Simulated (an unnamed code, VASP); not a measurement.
# Mo2N: VASP beside the unnamed code

Wanted: the spread between two codes on one cell, functional and k mesh. The cell is taken from a series of runs on this material, whose earlier steps may have relaxed, scaled, displaced or heated it; both programs get it as it stands.

Program: the unnamed code. Level of theory: plane waves, with VASP 6.6.1 beside it; PBE. Results are calculated unless marked as measured.

### 1. Set-up

The cell holds 3 atoms: 1 N and 2 Mo. Its edges and angles: a = 2.941 Å, b = 2.837 Å, c = 28.600 Å, α = 90.0°, β = 90.0°, γ = 121.2°. Vacuum lies along c.

### 2. VASP: zone-centre phonons, PBE

Second derivatives magnify differences that forces hide, and they need a tight electronic threshold.

Lines of VASP's logs that name or quote its potential files are left out.

File INCAR:

```
SYSTEM = Mo2N
PREC = Accurate
ENCUT = 600
EDIFF = 1E-08
NELM = 120
ISMEAR = 1
SIGMA = 0.2
LREAL = .FALSE.
ALGO = Normal
GGA = PE
NBANDS = 22
LASPH = .TRUE.
LORBIT = 11
LWAVE = .FALSE.
LCHARG = .FALSE.
ISIF = 2
IBRION = 8
GGA_COMPAT = .FALSE.
NELMDL = -8
KPAR = 2
```

File POSCAR:

```
Mo2N
1.0
    2.9412027142      0.0000000000      0.0000000000
   -1.4706013571      2.4258631126      0.0000000000
    0.0000000000      0.0000000000     28.6000000000
N Mo
1 2
Direct
    0.0000000000      0.0000000000      0.3496503497
    0.3407252644      0.6814505289      0.3958471970
    0.6592747356      0.3185494711      0.3034535024
```

File KPOINTS:

```
Automatic mesh
0
Gamma
18 18 1
0 0 0
```

Potentials, in the order of the species: N and Mo_sv (PBE family, release 64).

The run is started by

```console
$ mpirun -np 2 vasp_std
```

Numbers of over 12 decimals in the logs are rounded to 6 here.

The log of the run:

```text
[banner, memory and clock lines left out]
running    2 mpi-ranks, on    1 nodes
 distrk:  each k-point on    1 cores,    2 groups
 distr:  one band on    1 cores,    1 groups

 POSCAR found type information on POSCAR N Mo
 POSCAR found :  2 types and       3 ions
 LDA part: xc-table for (Slater+PW92), standard interpolation
 POSCAR, INCAR and KPOINTS ok, starting setup
 FFT: planning ... GRIDC
 FFT: planning ... GRID_SOFT
 FFT: planning ... GRID
 WAVECAR not read
 entering main loop
       N       E                     dE             d eps       ncg     rms          rms(c)
DAV:   1     0.305599638563E+03    0.30560E+03   -0.19618E+04  5428   0.133E+03
DAV:   2    -0.117111214525E+02   -0.31731E+03   -0.30605E+03  5094   0.350E+02
DAV:   3    -0.310199294607E+02   -0.19309E+02   -0.18430E+02  5068   0.767E+01
DAV:   4    -0.318204123881E+02   -0.80048E+00   -0.76125E+00  5036   0.136E+01
DAV:   5    -0.318484799623E+02   -0.28068E-01   -0.27922E-01  5002   0.204E+00
DAV:   6    -0.318497836117E+02   -0.13036E-02   -0.13032E-02  5430   0.356E-01
DAV:   7    -0.318497985519E+02   -0.14940E-04   -0.14939E-04  5010   0.375E-02
DAV:   8    -0.318497990082E+02   -0.45630E-06   -0.45599E-06  5342   0.547E-03    0.291E+01
DAV:   9    -0.285061241877E+02    0.33437E+01   -0.23328E+01  4688   0.327E+01    0.837E+00
DAV:  10    -0.281388817845E+02    0.36724E+00   -0.35889E+00  4618   0.117E+01    0.661E+00
DAV:  11    -0.279961384674E+02    0.14274E+00   -0.70894E-01  4544   0.624E+00    0.507E-01
DAV:  12    -0.279942506814E+02    0.18878E-02   -0.34206E-02  4568   0.151E+00    0.239E-01
DAV:  13    -0.279935884163E+02    0.66227E-03   -0.20827E-03  5354   0.356E-01    0.842E-02
DAV:  14    -0.279933455011E+02    0.24292E-03   -0.36593E-04  4964   0.127E-01    0.383E-02
[...]
DAV:  22    -0.279935318147E+02   -0.13148E-04   -0.74475E-07  3696   0.217E-03    0.469E-04
DAV:  23    -0.279935366269E+02   -0.48122E-05   -0.14300E-07  3698   0.131E-03    0.243E-04
DAV:  24    -0.279935403086E+02   -0.36817E-05   -0.14529E-07  3526   0.759E-04    0.110E-04
DAV:  25    -0.279935412846E+02   -0.97595E-06   -0.31910E-08  3228   0.332E-04    0.321E-05
DAV:  26    -0.279935414951E+02   -0.21047E-06   -0.39946E-09  2790   0.159E-04    0.263E-05
DAV:  27    -0.279935415518E+02   -0.56761E-07   -0.93542E-10  2700   0.958E-05    0.727E-06
DAV:  28    -0.279935415662E+02   -0.14340E-07   -0.11843E-10  2566   0.547E-05    0.605E-06
DAV:  29    -0.279935415676E+02   -0.14793E-08    0.18809E-10  2254   0.268E-05
   1 F= -.27993542E+02 E0= -.27994010E+02  d E =0.140442E-02
 Linear response reoptimize wavefunctions to high precision
DAV:   1    -0.279935415684E+02   -0.74851E-09    0.24741E-10  2314   0.136E-05
DAV:   2    -0.279935415684E+02    0.00000E+00    0.26661E-10  2194   0.596E-06
 Linear response DOF=           6
 Linear response progress:
  Degree of freedom:   1/  6
       N       E                     dE             d eps       ncg     rms          rms(c)
RMM:   1    -0.240537582916E+00   -0.24054E+00    0.54007E-02  8567   0.239E+00
RMM:   2    -0.226297619690E+00    0.14240E-01   -0.20294E-02  6317   0.608E-01    0.286E-01
RMM:   3    -0.227494032461E+00   -0.11964E-02   -0.35061E-03  6754   0.214E-01    0.153E-01
RMM:   4    -0.229053313144E+00   -0.15593E-02   -0.76656E-04  6612   0.136E-01    0.272E-02
RMM:   5    -0.229066050869E+00   -0.12738E-04   -0.69236E-05  7596   0.364E-02    0.642E-03
RMM:   6    -0.229020070568E+00    0.45980E-04   -0.63692E-06  7390   0.864E-03    0.234E-03
RMM:   7    -0.229015324051E+00    0.47465E-05   -0.44309E-07  7000   0.302E-03    0.545E-04
RMM:   8    -0.229020571535E+00   -0.52475E-05   -0.41930E-07  7946   0.103E-03    0.285E-04
RMM:   9    -0.229023443125E+00   -0.28716E-05    0.82794E-08  7264   0.386E-04    0.786E-05
RMM:  10    -0.229022434721E+00    0.10084E-05    0.24436E-08  7667   0.142E-04    0.177E-05
RMM:  11    -0.229022460104E+00   -0.25383E-07   -0.75503E-08  7104   0.489E-05    0.478E-06
RMM:  12    -0.229022429943E+00    0.30161E-07   -0.26421E-08  7901   0.158E-05    0.262E-06
RMM:  13    -0.229022420294E+00    0.96484E-08   -0.11709E-08  6565   0.724E-06    0.624E-07
 first order change of Fermi-energy  -0.14130E-02
 force on displaced ion       1 direction 1 :  -1.949   0.000   0.000
 Linear response progress:
  Degree of freedom:   2/  6
[...]
RMM:   7    -0.228604701370E+00    0.34781E-04   -0.29783E-06  6834   0.706E-03    0.176E-03
RMM:   8    -0.228604389150E+00    0.31222E-06   -0.91302E-07  7571   0.243E-03    0.589E-04
RMM:   9    -0.228606175105E+00   -0.17860E-05   -0.32875E-07  7757   0.784E-04    0.258E-04
RMM:  10    -0.228607559873E+00   -0.13848E-05    0.68830E-08  7562   0.320E-04    0.497E-05
RMM:  11    -0.228607597765E+00   -0.37891E-07   -0.41152E-08  7669   0.999E-05    0.163E-05
RMM:  12    -0.228607581718E+00    0.16047E-07   -0.26172E-09  7411   0.366E-05    0.776E-06
RMM:  13    -0.228607558925E+00    0.22792E-07   -0.13827E-08  7491   0.162E-05    0.254E-06
RMM:  14    -0.228607563879E+00   -0.49538E-08   -0.86156E-09  6892   0.979E-06    0.159E-06
 first order change of Fermi-energy   0.29114E-02
 force on displaced ion       1 direction 2 :  -0.000  -1.097  -1.329
 Linear response progress:
  Degree of freedom:   3/  6
[...]
RMM:   5    -0.541191247903E+00    0.11304E-03   -0.37388E-04 16120   0.811E-02    0.305E-02
RMM:   6    -0.541193947336E+00   -0.26994E-05   -0.20236E-04 14645   0.421E-02    0.837E-03
RMM:   7    -0.541309788947E+00   -0.11584E-03   -0.20933E-04 14629   0.231E-02    0.321E-03
RMM:   8    -0.541404846548E+00   -0.95058E-04   -0.14430E-04 14416   0.131E-02    0.937E-04
RMM:   9    -0.541403748829E+00    0.10977E-05   -0.80974E-05 15827   0.627E-03    0.269E-04
RMM:  10    -0.541403908581E+00   -0.15975E-06   -0.53761E-05 16593   0.354E-03    0.206E-04
RMM:  11    -0.541406462574E+00   -0.25540E-05   -0.34674E-05 15567   0.229E-03    0.114E-04
RMM:  12    -0.541406763949E+00   -0.30137E-06   -0.20750E-05 15414   0.153E-03    0.306E-05
RMM:  13    -0.541407062077E+00   -0.29813E-06   -0.14100E-05 16655   0.969E-04    0.480E-05
RMM:  14    -0.541407888877E+00   -0.82680E-06   -0.88657E-06 15150   0.672E-04    0.399E-05
[...]
RMM:  19    -0.541409284488E+00   -0.24242E-07   -0.10190E-06 16988   0.107E-04    0.144E-05
RMM:  20    -0.541409296812E+00   -0.12324E-07   -0.68420E-07 15470   0.718E-05    0.180E-05
RMM:  21    -0.541409526975E+00   -0.23016E-06   -0.47967E-07 14520   0.656E-05    0.585E-06
RMM:  22    -0.541409556436E+00   -0.29461E-07   -0.28192E-07 17160   0.420E-05    0.436E-06
RMM:  23    -0.541409589891E+00   -0.33454E-07   -0.21051E-07 15874   0.294E-05    0.331E-06
RMM:  24    -0.541409653215E+00   -0.63325E-07   -0.14634E-07 15233   0.248E-05    0.189E-06
RMM:  25    -0.541409712577E+00   -0.59361E-07   -0.99634E-08 16035   0.203E-05    0.425E-06
RMM:  26    -0.541409711392E+00    0.11851E-08   -0.60191E-08 14525   0.134E-05    0.396E-06
 first order change of Fermi-energy   0.34251E-03
 force on displaced ion       2 direction 1 :  -2.394   0.013   0.011
 Linear response progress:
  Degree of freedom:   5/  6
       N       E                     dE             d eps       ncg     rms          rms(c)
RMM:   1    -0.737008086537E+00   -0.73701E+00    0.37841E+00  4200   0.207E+01
RMM:   2    -0.536205739962E+00    0.20080E+00   -0.30264E-01  5822   0.389E+00    0.210E-01
RMM:   3    -0.534495647257E+00    0.17101E-02   -0.12063E-02  7893   0.628E-01    0.118E-01
RMM:   4    -0.532938129187E+00    0.15575E-02   -0.20343E-03  8508   0.234E-01    0.477E-02
RMM:   5    -0.532992759619E+00   -0.54630E-04   -0.56319E-04  8027   0.104E-01    0.824E-02
RMM:   6    -0.532756469600E+00    0.23629E-03   -0.20067E-04  7377   0.664E-02    0.666E-03
RMM:   7    -0.532868394723E+00   -0.11193E-03   -0.42528E-05  8426   0.257E-02    0.323E-03
RMM:   8    -0.532903223057E+00   -0.34828E-04   -0.12427E-05  8442   0.928E-03    0.231E-03
RMM:   9    -0.532967350208E+00   -0.64127E-04   -0.97405E-06  7578   0.661E-03    0.837E-04
RMM:  10    -0.532961569006E+00    0.57812E-05   -0.80378E-06  8127   0.317E-03    0.233E-04
RMM:  11    -0.532961475960E+00    0.93046E-07   -0.53933E-06  9219   0.177E-03    0.125E-04
RMM:  12    -0.532961105001E+00    0.37096E-06   -0.32021E-06  8190   0.105E-03    0.667E-05
RMM:  13    -0.532961322374E+00   -0.21737E-06   -0.20574E-06  8274   0.716E-04    0.373E-05
RMM:  14    -0.532962342774E+00   -0.10204E-05   -0.10824E-06  8071   0.488E-04    0.150E-05
RMM:  15    -0.532962540330E+00   -0.19756E-06   -0.78076E-07  9091   0.311E-04    0.116E-05
RMM:  16    -0.532963005575E+00   -0.46525E-06   -0.52617E-07  7949   0.225E-04    0.678E-06
RMM:  17    -0.532962935163E+00    0.70412E-07   -0.38665E-07  8931   0.142E-04    0.421E-06
RMM:  18    -0.532963025402E+00   -0.90239E-07   -0.28005E-07  8061   0.101E-04    0.182E-06
RMM:  19    -0.532963068303E+00   -0.42901E-07   -0.17617E-07  9097   0.691E-05    0.157E-06
RMM:  20    -0.532963102934E+00   -0.34632E-07   -0.12665E-07  8223   0.486E-05    0.108E-06
RMM:  21    -0.532963129451E+00   -0.26517E-07   -0.91494E-08  8517   0.345E-05    0.102E-06
RMM:  22    -0.532963136915E+00   -0.74641E-08   -0.67743E-08  7629   0.247E-05    0.125E-06
 first order change of Fermi-energy  -0.92549E-01
 force on displaced ion       2 direction 2 :  -0.000  -2.791  -0.167
 Linear response progress:
  Degree of freedom:   6/  6
       N       E                     dE             d eps       ncg     rms          rms(c)
RMM:   1    -0.101909736427E+01   -0.10191E+01    0.36194E+00  4262   0.207E+01
RMM:   2    -0.811044419487E+00    0.20805E+00   -0.33034E-01  5865   0.388E+00    0.565E-01
RMM:   3    -0.812149233363E+00   -0.11048E-02   -0.80220E-03  7701   0.536E-01    0.361E-01
RMM:   4    -0.820064338526E+00   -0.79151E-02   -0.10062E-02  7127   0.449E-01    0.530E-01
RMM:   5    -0.811464194187E+00    0.86001E-02   -0.40759E-03  6336   0.319E-01    0.345E-02
RMM:   6    -0.811472561576E+00   -0.83674E-05   -0.38161E-04  7997   0.792E-02    0.985E-03
RMM:   7    -0.811489447987E+00   -0.16886E-04   -0.55453E-05  7995   0.271E-02    0.484E-03
RMM:   8    -0.811510596429E+00   -0.21148E-04   -0.14252E-05  8536   0.112E-02    0.249E-03
RMM:   9    -0.811519916816E+00   -0.93204E-05    0.35848E-06  8257   0.579E-03    0.101E-03
RMM:  10    -0.811516794433E+00    0.31224E-05   -0.50765E-06  8044   0.283E-03    0.272E-04
RMM:  11    -0.811515258897E+00    0.15355E-05   -0.39961E-06  8137   0.143E-03    0.138E-04
RMM:  12    -0.811515347210E+00   -0.88313E-07   -0.29556E-06  8161   0.896E-04    0.658E-05
RMM:  13    -0.811515590975E+00   -0.24376E-06   -0.20037E-06  8437   0.566E-04    0.433E-05
RMM:  14    -0.811516050019E+00   -0.45904E-06   -0.10146E-06  7603   0.409E-04    0.262E-05
RMM:  15    -0.811516236941E+00   -0.18692E-06   -0.67187E-07  8571   0.285E-04    0.159E-05
RMM:  16    -0.811516272304E+00   -0.35363E-07   -0.44616E-07  7928   0.183E-04    0.836E-06
RMM:  17    -0.811516367515E+00   -0.95211E-07   -0.27938E-07  8195   0.129E-04    0.467E-06
RMM:  18    -0.811516410576E+00   -0.43062E-07   -0.22333E-07  8032   0.908E-05    0.395E-06
RMM:  19    -0.811516466757E+00   -0.56181E-07   -0.14552E-07  7819   0.720E-05    0.181E-06
RMM:  20    -0.811516509287E+00   -0.42530E-07   -0.11076E-07  7947   0.459E-05    0.106E-06
RMM:  21    -0.811516521210E+00   -0.11924E-07   -0.72749E-08  7526   0.287E-05    0.111E-06
RMM:  22    -0.811516535456E+00   -0.14246E-07   -0.55739E-08  7446   0.217E-05    0.755E-07
RMM:  23    -0.811516544519E+00   -0.90633E-08   -0.38378E-08  6878   0.181E-05    0.531E-07
 first order change of Fermi-energy  -0.23434E+00
 force on displaced ion       2 direction 3 :   0.000  -0.130 -11.560
 Linear response finished
```

Hardware: 2 MPI ranks of AMD EPYC 9R45 (Zen 5), shared host.

From OUTCAR (step 2):

```text
ion  position               nearest neighbor table
   1  0.000  0.000  0.350-   3 2.12   2 2.12   3 2.12   2 2.12   3 2.12   2 2.12
   2  0.341  0.681  0.396-   1 2.12   1 2.12   1 2.12   3 3.06   3 3.15   3 3.15
   3  0.659  0.319  0.303-   1 2.12   1 2.12   1 2.12   2 3.06   2 3.15   2 3.15

  LATTYP: Found a base centered orthorhombic cell.
 ALAT       =     2.9412027142
 B/A-ratio  =     1.6495721977
 C/A-ratio  =     9.7239132352

 Subroutine GETGRP returns: Found  4 space group operations
 (whereof  2 operations were pure point group operations)

The static configuration has the point symmetry C_1h.
 The point group associated with its full space group is C_2h.

 Found     91 irreducible k-points:

   k-points           NKPTS =     91   k-points in BZ     NKDIM =     91   number of bands    NBANDS=     22

   dimension x,y,z NGX =    24 NGY =   24 NGZ =  240
   dimension x,y,z NGXF=    48 NGYF=   48 NGZF=  480

   ENCUT  =  600.0 eV  44.10 Ry    6.64 a.u.   5.87  5.67 57.12*2*pi/ulx,y,z

   NELECT =      33.0000    total number of electrons

 k-points in reciprocal lattice and weights: Automatic mesh
   0.00000000  0.00000000  0.00000000       0.003
   0.05555556 -0.00000000  0.00000000       0.012
   0.11111111 -0.00000000  0.00000000       0.012
   0.16666667  0.00000000  0.00000000       0.012
   0.22222222  0.00000000  0.00000000       0.012
   0.27777778  0.00000000  0.00000000       0.012
   0.33333333  0.00000000  0.00000000       0.012
   0.38888889 -0.00000000  0.00000000       0.012
   0.44444444  0.00000000  0.00000000       0.012
[...]
0.11111111  0.44444444  0.00000000       0.006
   0.00000000  0.50000000  0.00000000       0.003

 average (electrostatic) potential at core
       1 -72.5910       2 -84.0175       3 -84.0175

  Total       -2.2092783     -0.6124958      0.0538174      0.0000000     -0.0013399      0.0000000
  in kB      -17.3461752     -4.8090178      0.4225478      0.0000000     -0.0105201      0.0000000
  external PRESSURE =      -7.2442150 kB  Pullay stress =       0.0000000 kB

  energy-cutoff  :      600.00
  volume of cell :      204.06
      direct lattice vectors                 reciprocal lattice vectors
     2.941202714  0.000000000  0.000000000     0.339996966  0.206112207  0.000000000
    -1.470601357  2.425863113  0.000000000     0.000000000  0.412224414  0.000000000
     0.000000000  0.000000000 28.600000000     0.000000000  0.000000000  0.034965035

 POSITION                                       TOTAL-FORCE (eV/Angst)
 -----------------------------------------------------------------------------------
      0.00000      0.00000     10.00000         0.000000      0.000000     -0.000000
     -0.00000      1.65311     11.32123         0.000000     -0.000227      0.043773
      1.47060      0.77276      8.67877        -0.000000      0.000227     -0.043773
 -----------------------------------------------------------------------------------
    total drift:                                0.000000     -0.000009     -0.000013

 Eigenvectors and eigenvalues of the dynamical matrix
 ----------------------------------------------------

   1 f  =   18.314124 THz   115.071037 2PiTHz  610.893434 cm-1    75.741099 meV
             X         Y         Z           dx          dy          dz
      0.000000  0.000000 10.000000    -0.000000    0.076037    0.962367
     -0.000000  1.653106 11.321230    -0.000000   -0.014753   -0.183892
      1.470601  0.772757  8.678770     0.000000   -0.014753   -0.183892

   2 f  =    6.039505 THz    37.947331 2PiTHz  201.456210 cm-1    24.977375 meV
             X         Y         Z           dx          dy          dz
      0.000000  0.000000 10.000000    -0.965746    0.000000   -0.000000
     -0.000000  1.653106 11.321230     0.183487    0.000000   -0.000000
      1.470601  0.772757  8.678770     0.183487   -0.000000    0.000000

   3 f  =    6.020048 THz    37.825076 2PiTHz  200.807179 cm-1    24.896906 meV
             X         Y         Z           dx          dy          dz
      0.000000  0.000000 10.000000     0.000000   -0.000000    0.000000
     -0.000000  1.653106 11.321230    -0.000000    0.028768   -0.706521
      1.470601  0.772757  8.678770    -0.000000   -0.028768    0.706521

   4 f  =    4.300042 THz    27.017960 2PiTHz  143.433959 cm-1    17.783536 meV
             X         Y         Z           dx          dy          dz
      0.000000  0.000000 10.000000    -0.000000   -0.964773    0.075198
     -0.000000  1.653106 11.321230     0.000000    0.177462   -0.016932
      1.470601  0.772757  8.678770    -0.000000    0.177462   -0.016932

   5 f  =    3.587403 THz    22.540316 2PiTHz  119.662875 cm-1    14.836299 meV
             X         Y         Z           dx          dy          dz
      0.000000  0.000000 10.000000     0.000000    0.000000   -0.000000
     -0.000000  1.653106 11.321230    -0.000000    0.706521    0.028768
      1.470601  0.772757  8.678770     0.000000   -0.706521   -0.028768

   6 f  =    3.121010 THz    19.609884 2PiTHz  104.105686 cm-1    12.907454 meV
             X         Y         Z           dx          dy          dz
      0.000000  0.000000 10.000000    -0.000000    0.000000    0.000000
     -0.000000  1.653106 11.321230     0.707107    0.000000    0.000000
      1.470601  0.772757  8.678770    -0.707107   -0.000000    0.000000

   7 f/i=    0.000303 THz     0.001902 2PiTHz    0.010097 cm-1     0.001252 meV
             X         Y         Z           dx          dy          dz
      0.000000  0.000000 10.000000     0.000000    0.091711   -0.244109
     -0.000000  1.653106 11.321230     0.000000    0.240042   -0.639046
      1.470601  0.772757  8.678770     0.000000    0.240042   -0.639046

   8 f/i=    0.008062 THz     0.050657 2PiTHz    0.268929 cm-1     0.033343 meV
             X         Y         Z           dx          dy          dz
      0.000000  0.000000 10.000000     0.259489   -0.000000    0.000000
     -0.000000  1.653106 11.321230     0.682886   -0.000000    0.000000
      1.470601  0.772757  8.678770     0.682886   -0.000000    0.000000

   9 f/i=    0.043188 THz     0.271357 2PiTHz    1.440592 cm-1     0.178611 meV
             X         Y         Z           dx          dy          dz
      0.000000  0.000000 10.000000     0.000000   -0.234565   -0.092768
     -0.000000  1.653106 11.321230     0.000000   -0.640835   -0.239827
      1.470601  0.772757  8.678770     0.000000   -0.640835   -0.239827

 ELASTIC MODULI CONTR FROM IONIC RELAXATION (kBar)
 Direction    XX          YY          ZZ          XY          YZ          ZX
 --------------------------------------------------------------------------------
 XX        -273.1859   -254.6472   -307.1287     -0.0000     44.0889      0.0000
 YY        -254.6472   -460.6584   -383.5980     -0.0000    -49.9431      0.0000
 ZZ        -307.1287   -383.5980   -387.6975     -0.0000      9.8913      0.0000
 XY          -0.0000     -0.0000     -0.0000   -118.5708     -0.0000     90.0117
 YZ          44.0889    -49.9431      9.8913     -0.0000    -44.2341      0.0000
 ZX           0.0000      0.0000      0.0000     90.0117      0.0000    -68.3313
 --------------------------------------------------------------------------------
```

This run has no spin polarisation, so a moment on Mo, if there is one, isn't seen. Its electron count is odd, so without a moment it is a metal by construction.

(Continued in part 2 of 2.)

[Lines on the potential files, build, host, timing and source positions are cut from VASP's logs without a mark.]

[Logs are printed without paths, hosts, clocks, repeated set-up lines and the standing remarks that a program may print on its own settings, such as how far it seeks lower states.]

[Hosts, paths, dates, database ids (printed as entryN), source tags and the programs' standing remarks are cut or masked in the printed files.]

[VASP runs that did not converge can be left out without a line of their own.]
